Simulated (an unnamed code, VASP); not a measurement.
# Al10Si2O19 (amorphous 29SiO2-71Al2O3 (mol %)) in two plane-wave programs, part 2 of 2

Aim: how closely do two programs agree when they are given the same cell, functional and k mesh? Of the first pair: The structure shown is the start of the unnamed-code relaxation below; VASP solves that cell, so the two are compared at the walk's first step.

VASP 6.6.1 and the unnamed code.

So far. Step 3 (VASP: single point, PBE, start cell, pair 1): The run ends at a pressure of 3.80 GPa, with forces up to 2.1 eV/Å.

### 6. VASP: single point, PBE, relaxed cell, pair 2

Level of this step: PBE; plane waves and PAW (Si, Al, O) (VASP).

The same cell, functional, mesh and smearing now go to VASP, with its own data sets.

File INCAR:

```
SYSTEM = Al10Si2O19
PREC = Accurate
ENCUT = 600
EDIFF = 1E-06
NELM = 120
ISMEAR = -1
SIGMA = 0.025
LREAL = Auto
ALGO = Normal
GGA = PE
NBANDS = 400
LORBIT = 11
LWAVE = .FALSE.
LCHARG = .FALSE.
ISIF = 2
LASPH = .TRUE.
GGA_COMPAT = .FALSE.
EFERMI = MIDGAP
NCORE = 4
```

File POSCAR:

```
Al10Si2O19
1.0
   11.4025170000      0.0221190000     -0.0668700000
    0.0221190000     11.2527860000      0.0416500000
   -0.0668700000      0.0416500000     11.2810670000
Si Al O
8 40 76
Direct
    0.3420100000      0.9665000000      0.8348100000
    0.9214800000      0.3282700000      0.1831600000
    0.9075500000      0.2274900000      0.7280800000
    0.0543100000      0.8468400000      0.5096400000
    0.3433800000      0.1937800000      0.4349200000
    0.9655300000      0.5932500000      0.1612400000
    0.2735300000      0.5767700000      0.8667700000
    0.2539200000      0.1578000000      0.1690200000
    0.8882400000      0.3901100000      0.9562500000
    0.5455600000      0.3478100000      0.6702900000
    0.8593800000      0.9776600000      0.1849000000
    0.5894700000      0.3431100000      0.9733200000
    0.8628300000      0.9744800000      0.6326000000
    0.6734300000      0.7963300000      0.5546100000
    0.9618400000      0.8402100000      0.9981800000
    0.6554600000      0.1432100000      0.7430800000
    0.9236500000      0.1255600000      0.9738300000
    0.2306100000      0.5191200000      0.2636600000
    0.6506100000      0.7995000000      0.0248600000
    0.4322700000      0.9612100000      0.1053600000
    0.6606700000      0.0681600000      0.0028700000
    0.6082800000      0.5629400000      0.5990900000
    0.3506400000      0.7746400000      0.2670500000
    0.0538000000      0.6451100000      0.9050800000
    0.7277200000      0.9736200000      0.3755700000
    0.0747300000      0.9056300000      0.8106900000
    0.8910400000      0.1523900000      0.4170300000
    0.1090100000      0.9319000000      0.2386400000
    0.2525500000      0.7804000000      0.0404000000
    0.7350300000      0.7153300000      0.2721500000
[... 88 atom lines left out ...]
    0.0942300000      0.5743300000      0.2141000000
    0.5859600000      0.4918700000      0.7404600000
    0.8696100000      0.6407800000      0.2543400000
    0.3721500000      0.1070400000      0.8355300000
    0.4428700000      0.9085200000      0.2562200000
    0.1457600000      0.0654000000      0.1720900000
```

File KPOINTS:

```
Automatic mesh
0
Gamma
1 1 1
0 0 0
```

PAW data sets: Si, Al and O (PBE family, release 64).

On the command line:

```sh
$ mpirun -np 16 vasp_gam
```

What it wrote:

```text
[... set-up lines as in an earlier step ...]
 entering main loop
       N       E                     dE             d eps       ncg     rms          rms(c)
DAV:   1     0.554203117777E+04    0.55420E+04   -0.38577E+05   808   0.168E+03
DAV:   2    -0.553494116253E+03   -0.60955E+04   -0.58625E+04   984   0.375E+02
DAV:   3    -0.104055242139E+04   -0.48706E+03   -0.48330E+03   952   0.110E+02
DAV:   4    -0.104965837722E+04   -0.91060E+01   -0.90723E+01   944   0.165E+01
[...]
DAV:  17    -0.916851441905E+03    0.37231E-05   -0.46564E-05   952   0.176E-02    0.161E-02
DAV:  18    -0.916851439717E+03    0.21878E-05   -0.27990E-05   944   0.122E-02    0.608E-03
DAV:  19    -0.916851440015E+03   -0.29777E-06   -0.44724E-06   768   0.482E-03
   1 F= -.91685144E+03 E0= -.91685144E+03  d E =0.000000E+00
```

Hardware: 16 MPI ranks of AMD EPYC 9R45 (Zen 5), shared host.

From OUTCAR (step 6):

```text
  Total       -2.2463099     -2.3640770     -2.2848114     -0.0141053     -0.2079204     -0.0908334
  in kB       -2.4865203     -2.6168809     -2.5291389     -0.0156137     -0.2301545     -0.1005467
  external PRESSURE =      -2.5441801 kB  Pullay stress =       0.0000000 kB

 POSITION                                       TOTAL-FORCE (eV/Angst)
 -----------------------------------------------------------------------------------
      3.86533     10.91815      9.43493         0.002290      0.019181      0.011885
     10.50220      3.72196      2.01829         0.002104      0.000490     -0.021980
     10.30470      2.61029      8.16231        -0.041437      0.012979     -0.006809
      0.60392      9.55174      5.78092         0.006249      0.059169      0.011228
[...]
8.75679      9.63718      7.60898         0.005235     -0.011133      0.004958
     11.19038     10.07523      1.63885         0.022786     -0.003087     -0.002316
      3.04830      4.94723     10.06066         0.008464     -0.059804      0.025720
      6.64809     10.61725      0.63615        -0.009166     -0.008351     -0.002326
      7.14900      2.39726      0.74381         0.009180      0.001000      0.003450
      9.79203      4.06825      7.54139        -0.007941      0.037281     -0.018339
      4.39648      3.86263      7.77581        -0.027266      0.001522     -0.015355
      2.21333      4.93019      4.44307         0.008730     -0.007753      0.015133
      3.87888      5.42568      1.71957        -0.000813      0.007134      0.003089
[...]
-----------------------------------------------------------------------------------
    total drift:                                0.000212      0.011804      0.026900

  FREE ENERGIE OF THE ION-ELECTRON SYSTEM (eV)
  ---------------------------------------------------
  free  energy   TOTEN  =      -916.8514400152 eV

  energy  without entropy=     -916.8514400152  energy(sigma->0) =     -916.85144002

[... 1 part as in an earlier step ...]

[... 2 further parts left out ...]
[key lines of the parts left out:]
E-fermi :   5.0978
```

The run ends at a pressure of -0.25 GPa, with forces up to 0.077 eV/Å.

### 7. Differences

What differs besides the data sets and the points named for the pairs above, as far as they apply: the cutoff is 420 eV in the unnamed code and 600 eV in VASP (PREC = Accurate, projectors in real space). Total energies have different zeros and are not compared.

The two programs side by side:

```csv
quantity,unnamed code,VASP,difference
pressure (GPa),0.01,-0.25,+0.26
gap on the k mesh (eV),3.235,3.220,+0.015
```

The largest component of a force difference here is 64 meV/Å. A gap on the mesh is an upper bound, since the band edges may lie between its points.

### 8. Results

- r.m.s. force difference (single point, PBE, start cell, pair 1): 3.5 % of the r.m.s. force
- r.m.s. force difference (single point, PBE, relaxed cell, pair 2): 16 meV/Å

**Reading.** The r.m.s. force difference is 16 meV/Å (single point, PBE, relaxed cell, pair 2), beyond the 12 meV/Å picked in this series as the mark of a large difference. What causes the difference of the single point, PBE, start cell, pair 1 pair stays open here. What causes the difference of the single point, PBE, relaxed cell, pair 2 pair stays open here. Such differences can come from data sets, numerical settings and the points named under the comparisons, not from the functional's error against experiment.

[Lines on the potential files, build, host, timing and source positions are cut from VASP's logs without a mark.]

[Logs are printed without paths, hosts, clocks, repeated set-up lines and the standing remarks that a program may print on its own settings, such as how far it seeks lower states.]

[Hosts, paths, dates, database ids (printed as entryN), source tags and the programs' standing remarks are cut or masked in the printed files.]

[VASP runs that did not converge can be left out without a line of their own.]
